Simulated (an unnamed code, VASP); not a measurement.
# Cross-check of Ta (Ta(311) slab) between VASP and the unnamed code, part 2 of 3

Aim: how closely do two programs agree when they are given the same cell, functional and k mesh? Of the first pair: The structure shown is the start of the unnamed-code relaxation below; VASP solves that cell, so the two are compared at the walk's first step.

VASP 6.6.1 and the unnamed code.

So far: The starting structure; the unnamed code: relaxation, PBE.

## (3) VASP: single point, PBE, start cell, pair 1

Level of this step: PBE; plane waves and PAW (Ta_pv) (VASP).

The same cell, functional, mesh and smearing now go to VASP, with its own data sets.

Lines of VASP's logs that name or quote its potential files are left out.

The input, INCAR:

```
SYSTEM = Ta
PREC = Accurate
ENCUT = 400
EDIFF = 1E-06
NELM = 120
ISMEAR = -1
SIGMA = 0.1
LREAL = .FALSE.
ALGO = Normal
GGA = PE
NBANDS = 168
LASPH = .TRUE.
LORBIT = 11
LWAVE = .FALSE.
LCHARG = .FALSE.
ISIF = 2
GGA_COMPAT = .FALSE.
KPAR = 4
```

The input, POSCAR:

```
Ta
1.0
   10.4987600000      0.0000000000      0.0000000000
    3.1496300000      3.4820500000      0.0000000000
    0.0000000000      0.0000000000     27.5127200000
Ta
26
Direct
    0.0909211268      0.3636250637      0.2726011823
    0.4545617117      0.8181641865      0.2907909506
    0.8181846107      0.2727298380      0.3089825361
    0.1818251955      0.7272689607      0.3271813911
    0.5454643300      0.1818102589      0.3453711592
    0.9090934418      0.6363665912      0.3635609275
    0.2727376093      0.0909003401      0.3817525130
    0.6363731612      0.5454470122      0.3999404640
    0.0000087131      0.9999936844      0.4181411362
    0.3636528805      0.4545274332      0.4363309045
    0.7272819923      0.9090837655      0.4545224900
    0.0909211268      0.3636250637      0.4727104408
    0.4545617117      0.8181641865      0.4909020264
    0.8181846107      0.2727298380      0.5091008814
    0.1818251955      0.7272689607      0.5272924670
    0.5454643300      0.1818102589      0.5454804178
    0.9090934418      0.6363665912      0.5636720034
    0.2727376093      0.0909003401      0.5818617716
    0.6363731612      0.5454470122      0.6000624439
    0.0000087131      0.9999936844      0.6182503948
    0.3636528805      0.4545274332      0.6364419804
    0.7272819923      0.9090837655      0.6546317486
    0.0909211268      0.3636250637      0.6728215168
    0.4545617117      0.8181641865      0.6910203717
    0.8181846107      0.2727298380      0.7092119573
    0.1818251955      0.7272689607      0.7274017255
```

The input, KPOINTS:

```
Automatic mesh
0
Gamma
3 7 1
0 0 0
```

Potentials, in the order of the species: Ta_pv (PBE family, release 64).

Command:

```console
$ mpirun -np 4 vasp_std
```

Numbers of over 12 decimals in the logs are rounded to 6 here.

Output:

```text
[banner, memory and clock lines left out]
running    4 mpi-ranks, on    1 nodes
 distrk:  each k-point on    1 cores,    4 groups
 distr:  one band on    1 cores,    1 groups

 POSCAR found type information on POSCAR Ta
 POSCAR found :  1 types and      26 ions
|                                                                             |
|               ----> ADVICE to this user running VASP <----                  |
|                                                                             |
|     You have a (more or less) 'large supercell' and for larger cells it     |
|     might be more efficient to use real-space projection operators.         |
|     Therefore, try LREAL= Auto in the INCAR file.                           |
|     Mind: For very accurate calculation, you might also keep the            |
|     reciprocal projection scheme (i.e. LREAL=.FALSE.).                      |
|                                                                             |

 LDA part: xc-table for (Slater+PW92), standard interpolation
|                                                                             |
|           W    W    AA    RRRRR   N    N  II  N    N   GGGG   !!!           |
|           W    W   A  A   R    R  NN   N  II  NN   N  G    G  !!!           |
|           W    W  A    A  R    R  N N  N  II  N N  N  G       !!!           |
|           W WW W  AAAAAA  RRRRR   N  N N  II  N  N N  G  GGG   !            |
|           WW  WW  A    A  R   R   N   NN  II  N   NN  G    G                |
|           W    W  A    A  R    R  N    N  II  N    N   GGGG   !!!           |
|                                                                             |
|     Your reciprocal lattice and k-lattice belong to different lattice       |
|     classes:                                                                |
|                                                                             |
|        The reciprocal lattice is base centered orthorhombic,                |
|        whereas your k-lattice is simple monoclinic.                         |
|                                                                             |
|     Results are often still useful ...                                      |
|                                                                             |

 POSCAR, INCAR and KPOINTS ok, starting setup
 FFT: planning ... GRIDC
 FFT: planning ... GRID_SOFT
 FFT: planning ... GRID
 WAVECAR not read
 entering main loop
       N       E                     dE             d eps       ncg     rms          rms(c)
DAV:   1     0.241671878252E+04    0.24167E+04   -0.14558E+05  4704   0.129E+03
DAV:   2    -0.184646389401E+03   -0.26014E+04   -0.25464E+04  4184   0.396E+02
DAV:   3    -0.315932280169E+03   -0.13129E+03   -0.12445E+03  4864   0.736E+01
DAV:   4    -0.322178320803E+03   -0.62460E+01   -0.60680E+01  4824   0.138E+01
DAV:   5    -0.322495331754E+03   -0.31701E+00   -0.31420E+00  5048   0.258E+00    0.645E+01
DAV:   6    -0.444640227963E+03   -0.12214E+03   -0.74286E+02  5568   0.702E+01    0.509E+01
DAV:   7    -0.334965594488E+03    0.10967E+03   -0.16842E+03  5440   0.551E+01    0.430E+01
DAV:   8    -0.316387992719E+03    0.18578E+02   -0.37685E+02  4824   0.305E+01    0.189E+01
DAV:   9    -0.298259623750E+03    0.18128E+02   -0.72957E+01  4896   0.154E+01    0.994E+00
DAV:  10    -0.296810747392E+03    0.14489E+01   -0.96328E+00  5008   0.701E+00    0.793E+00
DAV:  11    -0.296532578588E+03    0.27817E+00   -0.12094E+00  4640   0.347E+00    0.730E+00
DAV:  12    -0.295735791361E+03    0.79679E+00   -0.50476E-01  4744   0.212E+00    0.585E+00
DAV:  13    -0.294505656691E+03    0.12301E+01   -0.13688E+00  4512   0.340E+00    0.291E+00
DAV:  14    -0.294317294954E+03    0.18836E+00   -0.63741E-01  4832   0.211E+00    0.142E+00
[...]
DAV:  28    -0.294295034521E+03   -0.13531E-03   -0.10882E-05  3384   0.699E-03    0.382E-03
DAV:  29    -0.294295131746E+03   -0.97226E-04   -0.45979E-06  3264   0.378E-03    0.322E-03
DAV:  30    -0.294295197492E+03   -0.65745E-04   -0.20654E-06  2808   0.328E-03    0.154E-03
DAV:  31    -0.294295227408E+03   -0.29916E-04   -0.97130E-07  2584   0.234E-03    0.111E-03
DAV:  32    -0.294295242767E+03   -0.15359E-04   -0.64588E-07  2568   0.125E-03    0.966E-04
DAV:  33    -0.294295247917E+03   -0.51495E-05   -0.26931E-07  2328   0.952E-04    0.275E-04
DAV:  34    -0.294295249647E+03   -0.17306E-05   -0.13955E-07  2296   0.577E-04    0.128E-04
DAV:  35    -0.294295250288E+03   -0.64118E-06   -0.80800E-08  2240   0.349E-04
   1 F= -.29429525E+03 E0= -.29368862E+03  d E =-.121327E+01
```

Hardware: 4 MPI ranks of AMD EPYC 7R43 (Zen 3), shared host.

Parts of OUTCAR (step 3):

```text
ion  position               nearest neighbor table
   1  0.091  0.364  0.273-   2 2.88   6 2.88   4 2.88   4 2.88   7 3.32   3 3.32   3 3.32
   2  0.455  0.818  0.291-   3 2.88   1 2.88   5 2.88   5 2.88   7 2.88   8 3.32   4 3.32   4 3.32

  LATTYP: Found a base centered orthorhombic cell.
 ALAT       =     4.6951934294
 B/A-ratio  =     3.3166223966
 C/A-ratio  =     5.8597628434

 Subroutine GETGRP returns: Found  4 space group operations
 (whereof  1 operations were pure point group operations)

The static configuration has the point symmetry C_1 .
 The point group associated with its full space group is C_2h.

 Found     11 irreducible k-points:

   k-points           NKPTS =     11   k-points in BZ     NKDIM =     11   number of bands    NBANDS=    168

   dimension x,y,z NGX =    70 NGY =   32 NGZ =  180
   dimension x,y,z NGXF=   140 NGYF=   64 NGZF=  360

   ENCUT  =  400.0 eV  29.40 Ry    5.42 a.u.  17.12  7.66 44.87*2*pi/ulx,y,z

   NELECT =     286.0000    total number of electrons

 k-points in reciprocal lattice and weights: Automatic mesh
   0.00000000  0.00000000  0.00000000       0.048
   0.33333333  0.00000000  0.00000000       0.095
   0.00000000  0.14285714  0.00000000       0.095
   0.33333333  0.14285714  0.00000000       0.095
  -0.33333333  0.14285714  0.00000000       0.095
   0.00000000  0.28571429  0.00000000       0.095
   0.33333333  0.28571429  0.00000000       0.095
  -0.33333333  0.28571429  0.00000000       0.095
   0.00000000  0.42857143  0.00000000       0.095
   0.33333333  0.42857143  0.00000000       0.095
  -0.33333333  0.42857143  0.00000000       0.095

 average (electrostatic) potential at core
       1 -42.2699       2 -41.9384       3 -42.0151       4 -41.5650       5 -41.4499
       6 -41.3333       7 -41.3645       8 -41.3584       9 -41.2750      10 -41.2441
      11 -41.2307      12 -41.2125      13 -41.2060      14 -41.2060      15 -41.2125
      16 -41.2307      17 -41.2441      18 -41.2750      19 -41.3584      20 -41.3645
      21 -41.3333      22 -41.4499      23 -41.5650      24 -42.0151      25 -41.9384
      26 -42.2699

 E-fermi :   0.7698

 k-point     1 :       0.0000    0.0000    0.0000
  band No.  band energies     occupation
    ...
    142       0.5368      1.82269
    143       0.5848      1.72827
    144       0.6472      1.54605
    145       0.7654      1.02177
    146       0.8208      0.75053
    147       0.9232      0.35477
    148       0.9594      0.26123
    149       0.9780      0.22171
    150       1.0953      0.07429
    151       1.1408      0.04776
    ...

 k-point     2 :       0.3333    0.0000    0.0000
  band No.  band energies     occupation
    ...
    139       0.5364      1.82329
    140       0.6004      1.68955
    141       0.7684      1.00712
    142       0.8244      0.73374
    143       0.8754      0.51599
    144       0.9198      0.36483
    145       1.0246      0.14510
    146       1.0330      0.13421
    147       1.1485      0.04431
    148       1.2651      0.01403
    ...

 k-point     3 :       0.0000    0.1429    0.0000
  band No.  band energies     occupation
    ...
    141       0.6234      1.62433
    142       0.7285      1.20338
    143       0.7459      1.11915
    144       0.7781      0.95855
    145       0.8743      0.52029
    146       0.9321      0.32950
    147       0.9353      0.32089
    148       0.9835      0.21114
    149       1.0259      0.14344
    150       1.1138      0.06211
    ...

  Total      -21.1400744    -21.0658658    -15.9451426      0.3694881     -1.6648297      1.8405360
  in kB      -33.6752287    -33.5570177    -25.3999260      0.5885787     -2.6520021      2.9318947
  external PRESSURE =     -30.8773908 kB  Pullay stress =       0.0000000 kB

  energy-cutoff  :      400.00
  volume of cell :     1005.79
      direct lattice vectors                 reciprocal lattice vectors
    10.498760000  0.000000000  0.000000000     0.095249344 -0.086156198  0.000000000
     3.149630000  3.482050000  0.000000000     0.000000000  0.287187146  0.000000000
     0.000000000  0.000000000 27.512720000     0.000000000  0.000000000  0.036346824

 POSITION                                       TOTAL-FORCE (eV/Angst)
 -----------------------------------------------------------------------------------
      2.09984      1.26616      7.50000         0.052298     -0.047305      2.142722
      7.34925      2.84889      8.00045        -0.719415      0.650737      0.890808
      9.44892      0.94966      8.50095         0.192531     -0.174151      0.463789
      4.19957      2.53239      9.00165         0.141261     -0.127776     -0.894054
      6.29933      0.63307      9.50210         0.136296     -0.123285     -0.312566
     11.54867      2.21586     10.00255         0.274187     -0.248012     -0.848396
      3.14971      0.31652     10.50305         0.063125     -0.057099     -0.811062
      8.39909      1.89927     11.00345        -0.151794      0.137303     -0.586013
      3.14970      3.48203     11.50420        -0.108159      0.097834     -0.182637
      5.24950      1.58269     12.00465         0.010336     -0.009350      0.035633
     10.49884      3.16548     12.50515         0.006749     -0.006105      0.116305
      2.09984      1.26616     13.00555         0.034857     -0.031530      0.112108
      7.34925      2.84889     13.50605         0.023051     -0.020851     -0.059527
      9.44892      0.94966     14.00675        -0.023051      0.020851      0.059527
      4.19957      2.53239     14.50725        -0.034857      0.031530     -0.112108
      6.29933      0.63307     15.00765        -0.006749      0.006105     -0.116305
     11.54867      2.21586     15.50815        -0.010336      0.009350     -0.035633
      3.14971      0.31652     16.00860         0.108159     -0.097834      0.182637
      8.39909      1.89927     16.50935         0.151794     -0.137303      0.586013
      3.14970      3.48203     17.00975        -0.063125      0.057099      0.811062
      5.24950      1.58269     17.51025        -0.274187      0.248012      0.848396
     10.49884      3.16548     18.01070        -0.136296      0.123285      0.312566
      2.09984      1.26616     18.51115        -0.141261      0.127776      0.894054
      7.34925      2.84889     19.01185        -0.192531      0.174151     -0.463789
      9.44892      0.94966     19.51235         0.719415     -0.650737     -0.890808
      4.19957      2.53239     20.01280        -0.052298      0.047305     -2.142722
 -----------------------------------------------------------------------------------
    total drift:                               -0.000012     -0.000000     -0.000014

  FREE ENERGIE OF THE ION-ELECTRON SYSTEM (eV)
  ---------------------------------------------------
  free  energy   TOTEN  =      -294.2952502883 eV

  energy  without entropy=     -293.0819827863  energy(sigma->0) =     -293.68861654

 total charge
# of ion       s       p       d       tot
------------------------------------------
    1        0.389   6.018   2.320   8.728
    2        0.382   6.046   2.352   8.781
    3        0.369   6.088   2.287   8.745
    4        0.365   6.142   2.323   8.830
    5        0.368   6.136   2.352   8.856
    6        0.372   6.162   2.365   8.899
    7        0.366   6.171   2.347   8.884
    8        0.367   6.170   2.350   8.887
    9        0.367   6.167   2.366   8.900
   10        0.368   6.168   2.367   8.903
   11        0.366   6.169   2.370   8.905
   12        0.366   6.171   2.364   8.901
   13        0.368   6.169   2.366   8.902
   14        0.368   6.169   2.366   8.902
   15        0.366   6.171   2.364   8.901
   16        0.366   6.169   2.370   8.905
   17        0.368   6.168   2.367   8.903
   18        0.367   6.167   2.366   8.900
   19        0.367   6.170   2.350   8.887
   20        0.366   6.171   2.347   8.884
   21        0.372   6.162   2.365   8.899
   22        0.368   6.136   2.352   8.856
   23        0.365   6.142   2.323   8.830
   24        0.369   6.088   2.287   8.745
   25        0.382   6.046   2.352   8.781
   26        0.389   6.018   2.320   8.728
--------------------------------------------------
tot          9.628 159.554  61.059 230.241

[... 3 further parts left out ...]
```

## (4) Differences

Known differences besides the potentials themselves: the data sets hold 338 valence electrons in the unnamed code (on its default PAW (the set named soft_2) files) and 286 in VASP; the unnamed code takes its cutoff from its data sets, VASP runs at 400 eV. Total energies have different zeros and are not compared.

Forces on 8 of the 26 atoms, those with the largest forces and the largest differences (eV/Å; atoms numbered as in POSCAR):

| atom | unnamed code x, y, z | VASP x, y, z |
| --- | --- | --- |
| Ta1 | 0.057, -0.041, 2.143 | 0.052, -0.047, 2.143 |
| Ta2 | -0.726, 0.642, 0.888 | -0.719, 0.651, 0.891 |
| Ta6 | 0.271, -0.250, -0.836 | 0.274, -0.248, -0.848 |
| Ta18 | 0.102, -0.107, 0.180 | 0.108, -0.098, 0.183 |
| Ta21 | -0.271, 0.250, 0.836 | -0.274, 0.248, 0.848 |
| Ta23 | -0.146, 0.126, 0.890 | -0.141, 0.128, 0.894 |
| Ta25 | 0.726, -0.642, -0.888 | 0.719, -0.651, -0.891 |
| Ta26 | -0.057, 0.041, -2.143 | -0.052, 0.047, -2.143 |

The forces differ by 4.6 meV/Å r.m.s., which is 0.9 % of the r.m.s. force of 0.496 eV/Å (both taken over all components). Where the cell holds vacuum, a pressure given here is an average over it and none of the material.

(Part 2 of 3 ends here.)

[Lines on the potential files, build, host, timing and source positions are cut from VASP's logs without a mark.]

[Logs are printed without paths, hosts, clocks, repeated set-up lines and the standing remarks that a program may print on its own settings, such as how far it seeks lower states.]

[Hosts, paths, dates, database ids (printed as entryN), source tags and the programs' standing remarks are cut or masked in the printed files.]

[VASP runs that did not converge can be left out without a line of their own.]
